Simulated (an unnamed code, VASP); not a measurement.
# Cu: VASP beside the unnamed code, part 2 of 2

Wanted: the spread between two codes on one cell, functional and k mesh. Of the first pair: The structure shown is the start of the unnamed-code relaxation below; VASP solves that cell, so the two are compared at the walk's first step.

VASP 6.6.1 and the unnamed code.

So far. Step 4 (Side by side): The forces differ by 16 meV/Å r.m.s., which is 8.7 % of the r.m.s. force of 0.189 eV/Å (both taken over all components). Where the cell holds vacuum, a pressure given here is an average over it and none of the material.

## Step 5: Further runs

Further runs change the set-up of one program: the unnamed code's method, potentials or start, or VASP's data sets, cutoff or form of LDA. The table gives that difference for each run.

```csv
run,r.m.s. force difference (meV/Å)
as above,16
VASP with the data sets Cu_sv_GW and a cutoff of 610 eV,1.4
```

## Step 6: unnamed code: relaxation, PBEsol

This run makes the geometry at which the two programs are then compared.

The structure compared here is the end of the unnamed-code relaxation.

This is the run of step 2 again, met here at its other cell.

## Step 7: VASP: single point, PBEsol, relaxed cell, pair 2

The same cell, functional, mesh and smearing now go to VASP, with its own data sets.

INCAR

```
SYSTEM = Cu
PREC = Accurate
ENCUT = 520
EDIFF = 1E-06
NELM = 120
ISMEAR = 0
SIGMA = 0.1
LREAL = .FALSE.
ALGO = Normal
GGA = PS
NBANDS = 22
LASPH = .TRUE.
LORBIT = 11
LWAVE = .FALSE.
LCHARG = .FALSE.
ISIF = 2
LDIPOL = .TRUE.
IDIPOL = 3
DIPOL = 0.5 0.5 0.268
LVHAR = .TRUE.
GGA_COMPAT = .FALSE.
NELMDL = -8
KPAR = 2
```

POSCAR

```
Cu
1.0
    1.7198059519      1.7198059519      0.0000000000
   -1.7198059519      1.7198059519      0.0000000000
    0.0000000000      0.0000000000     31.0199683600
Cu
3
Direct
    0.0000000000      0.0000000000      0.2088702242
    0.5000000000      0.5000000000      0.2677307695
    0.0000000000      0.0000000000      0.3265913148
```

KPOINTS

```
Automatic mesh
0
Gamma
16 16 1
0 0 0
```

The projector-augmented-wave data sets are Cu (PBE family, release 64).

Started as:

```sh
$ mpirun -np 2 vasp_std
```

Numbers of over 12 decimals in the logs are rounded to 6 here.

What it wrote:

```text
[banner, memory and clock lines left out]
running    2 mpi-ranks, on    1 nodes
[...]
[... a notice as in an earlier step ...]

 LDA part: xc-table for (Slater+PW92), standard interpolation
 POSCAR, INCAR and KPOINTS ok, starting setup
[...]
entering main loop
       N       E                     dE             d eps       ncg     rms          rms(c)
DAV:   1     0.254532679413E+03    0.25453E+03   -0.12988E+04  1980   0.143E+03
DAV:   2    -0.150539115443E+01   -0.25604E+03   -0.24551E+03  2022   0.326E+02
DAV:   3    -0.139068338755E+02   -0.12401E+02   -0.11921E+02  2364   0.113E+02
DAV:   4    -0.143425048475E+02   -0.43567E+00   -0.43173E+00  2292   0.237E+01
[...]
DAV:  23    -0.115498647992E+02   -0.36457E-05   -0.21768E-07  1314   0.478E-03    0.234E-04
DAV:  24    -0.115498666451E+02   -0.18459E-05   -0.11997E-07  1446   0.751E-03    0.613E-04
DAV:  25    -0.115498673160E+02   -0.67091E-06   -0.47673E-08  1572   0.498E-03
   1 F= -.11549867E+02 E0= -.11546359E+02  d E =-.701697E-02
```

From OUTCAR (step 7):

```text
  Total        0.1518543      0.1518543      0.0962869      0.0000000      0.0000000      0.0000000
  in kB        1.3258898      1.3258898      0.8407124      0.0000000      0.0000000      0.0000000
  external PRESSURE =       1.1641640 kB  Pullay stress =       0.0000000 kB

 POSITION                                       TOTAL-FORCE (eV/Angst)
 -----------------------------------------------------------------------------------
      0.00000      0.00000      6.47915         0.000000      0.000000     -0.033742
      0.00000      1.71981      8.30500        -0.000000     -0.000000      0.000000
      0.00000      0.00000     10.13085         0.000000      0.000000      0.033742
 -----------------------------------------------------------------------------------
    total drift:                                0.000000      0.000000      0.000126

  FREE ENERGIE OF THE ION-ELECTRON SYSTEM (eV)
  ---------------------------------------------------
  free  energy   TOTEN  =       -11.5498673160 eV

  energy  without entropy=      -11.5428503496  energy(sigma->0) =      -11.54635883

[... 1 part as in an earlier step ...]

[... 2 further parts left out ...]
[key lines of the parts left out:]
E-fermi :  -2.4346
```

The run ends at a pressure of 0.12 GPa, with forces up to 0.034 eV/Å.

## Step 8: Comparison

What differs besides the data sets and the points named for the pairs above, as far as they apply: the data sets hold 57 valence electrons in the unnamed code (on its PAW soft_1 files) and 33 in VASP. Total energies have different zeros and are not compared.

The largest component of a force difference here is 36 meV/Å. Where the cell holds vacuum, a pressure given here is an average over it and none of the material.

## Step 9: unnamed code: relaxation, PBEsol

This run makes the geometry at which the two programs are then compared.

The structure compared here is the end of the unnamed-code relaxation.

input.yaml

```yaml
crystal:
  lattice:
    - [1.7198059519, 1.7198059519, 0.0]
    - [-1.7198059519, 1.7198059519, 0.0]
    - [0.0, 0.0, 31.01996836]
  atoms:
    - { symbol: Cu, position: [0.0, 0.0, 0.2088702242] }
    - { symbol: Cu, position: [0.5, 0.5, 0.2677307695] }
    - { symbol: Cu, position: [0.0, 0.0, 0.3265913148] }
  periodic: [true, true, false]
kpoints:
  mp_grid: { grid: [16, 16, 1] }
hamiltonian:
  xc: pbesol
  pseudopotentials: { kind: paw, paw: { folder: soft_1 }, xc_functional: pbe }
scf:
  occupations: { method: methfessel_paxton, width: 0.2 }
output:
  forces: true
  stress: true
  eigenvalues: true
  write_density: true
  write_potential: true
  elf: true
  volumetric_format: npy
relax:
  adjacent_minimum: "off"
  f_tol: 0.001
  max_steps: 60
  cell: { stress_2d_tol: 0.002 }
```

Started as:

```sh
$ dft run input.yaml --threads 4 --pin off --max-ram 16384MiB --backend cpu --events-out ev --progress --plain --runs-dir out
```

What it wrote:

```text
[...]
Crystal: 3 atoms, lattice volume = 183.498 Å³
Basis set: ecut = 420 eV, 3503 PW (Γ), exchange–correlation on 36×36×432 points (8 copies of the dense FFT grid, shifted against one another)
Bands: 35, of which v1, the nominal top of the filled ones, is band 29 counted from 1 (28 counted from 0)
Symmetry: 16 space group operations
[...]
k-points: 45 of 256
[...]
° read free of the cell's end (the report's vacuum.weakly_bound_levels)
--- Relaxed structure (3 steps of the walk, 3 accepted, 1 SCFs on fresh bases) ---
[...]
cell:  # Å, volume = 183.5938 Å³
    - [1.720257, 1.720257, 0.0]
    - [-1.720257, 1.720257, 0.0]
    - [0.0, 0.0, 31.01996836]
  atoms:
    - { symbol: Cu, position: [0, 0, 0.208929] }
    - { symbol: Cu, position: [0.5, 0.5, 0.2677307695] }
    - { symbol: Cu, position: [0, 0, 0.326532] }
[key lines of the parts left out:]
SCF converged after 10 iterations
Free energy (F): -19764.931291 eV
Fermi energy:    -4.847509 eV
P = ½ c Tr σ = 0.0013 N/m
```

Wall time 34 s (4 threads of Arm Neoverse V1, shared host); peak memory 0.62 GiB.

## Step 10: VASP: single point, PBEsol, relaxed cell, pair 3

The same cell, functional, mesh and smearing now go to VASP, with its own data sets.

INCAR: that of step 7 with these lines changed.

```diff
@@ -5,4 +5,4 @@
 NELM = 120
-ISMEAR = 0
-SIGMA = 0.1
+ISMEAR = 1
+SIGMA = 0.2
 LREAL = .FALSE.
```

POSCAR

```
Cu
1.0
    1.7202571552      1.7202571552      0.0000000000
   -1.7202571552      1.7202571552      0.0000000000
    0.0000000000      0.0000000000     31.0199683600
Cu
3
Direct
    0.0000000000      0.0000000000      0.2089293656
    0.5000000000      0.5000000000      0.2677307695
    0.0000000000      0.0000000000      0.3265321734
```

KPOINTS is that of step 7.

Started as:

```sh
$ mpirun -np 2 vasp_std
```

What it wrote:

```text
[... set-up lines as in an earlier step ...]
 entering main loop
       N       E                     dE             d eps       ncg     rms          rms(c)
DAV:   1     0.253959083956E+03    0.25396E+03   -0.12977E+04  1980   0.143E+03
DAV:   2    -0.228528182122E+01   -0.25624E+03   -0.24540E+03  2016   0.324E+02
DAV:   3    -0.139005869337E+02   -0.11615E+02   -0.11153E+02  2382   0.110E+02
DAV:   4    -0.143389587196E+02   -0.43837E+00   -0.43062E+00  2250   0.233E+01
[...]
DAV:  23    -0.115478659461E+02   -0.10090E-05   -0.69833E-08  1476   0.209E-03    0.145E-04
DAV:  24    -0.115478679295E+02   -0.19833E-05   -0.72868E-08  1356   0.280E-03    0.140E-04
DAV:  25    -0.115478685442E+02   -0.61476E-06   -0.16218E-08  1530   0.292E-03
   1 F= -.11547869E+02 E0= -.11546593E+02  d E =-.382695E-02
```

Hardware: 2 MPI ranks of AMD EPYC 7R43 (Zen 3), shared host.

OUTCAR, selected parts (step 10):

```text
  Total        0.1551457      0.1551457      0.1057814      0.0000000      0.0000000      0.0000000
  in kB        1.3539178      1.3539178      0.9231278      0.0000000      0.0000000      0.0000000
  external PRESSURE =       1.2103211 kB  Pullay stress =       0.0000000 kB

 POSITION                                       TOTAL-FORCE (eV/Angst)
 -----------------------------------------------------------------------------------
      0.00000      0.00000      6.48098        -0.000000      0.000000     -0.036181
      0.00000      1.72026      8.30500         0.000000     -0.000000     -0.000000
      0.00000      0.00000     10.12902        -0.000000      0.000000      0.036181
 -----------------------------------------------------------------------------------
    total drift:                                0.000000      0.000000      0.000119

  FREE ENERGIE OF THE ION-ELECTRON SYSTEM (eV)
  ---------------------------------------------------
  free  energy   TOTEN  =       -11.5478685442 eV

  energy  without entropy=      -11.5440415922  energy(sigma->0) =      -11.54659289

[... 1 part as in an earlier step ...]

[... 2 further parts left out ...]
[key lines of the parts left out:]
E-fermi :  -2.4299
```

The run ends at a pressure of 0.12 GPa, with forces up to 0.036 eV/Å.

## Step 11: Side by side

What differs besides the data sets and the points named for the pairs above, as far as they apply: the data sets hold 57 valence electrons in the unnamed code (on its PAW soft_1 files) and 33 in VASP. Total energies have different zeros and are not compared.

The largest component of a force difference here is 36 meV/Å. Where the cell holds vacuum, a pressure given here is an average over it and none of the material.

## Step 12: Results

```json
{
 "r.m.s. force difference (single point, PBEsol, start cell, pair 1)": "16 meV/Å",
 "r.m.s. force difference (single point, PBEsol, relaxed cell, pair 2)": "17 meV/Å",
 "r.m.s. force difference (single point, PBEsol, relaxed cell, pair 3)": "17 meV/Å"
}
```

The r.m.s. force difference is 17 meV/Å (single point, PBEsol, relaxed cell, pair 3), beyond the 12 meV/Å picked in this series as the mark of a large difference. The data sets hold unlike numbers of valence electrons (57 in the unnamed code and 33 in VASP), so part of the differences may come from the potentials. Single point, PBEsol, start cell, pair 1, VASP with the data sets Cu_sv_GW and a cutoff of 610 eV: r.m.s. force difference goes from 16 to 1.4 meV/Å. What causes the difference of the single point, PBEsol, relaxed cell, pair 2 pair stays open here. What causes the difference of the single point, PBEsol, relaxed cell, pair 3 pair stays open here. How closely two codes agree says nothing of how well the functional describes the real material.

[Lines on the potential files, build, host, timing and source positions are cut from VASP's logs without a mark.]

[Logs are printed without paths, hosts, clocks, repeated set-up lines and the standing remarks that a program may print on its own settings, such as how far it seeks lower states.]

[Hosts, paths, dates, database ids (printed as entryN), source tags and the programs' standing remarks are cut or masked in the printed files.]

[VASP runs that did not converge can be left out without a line of their own.]
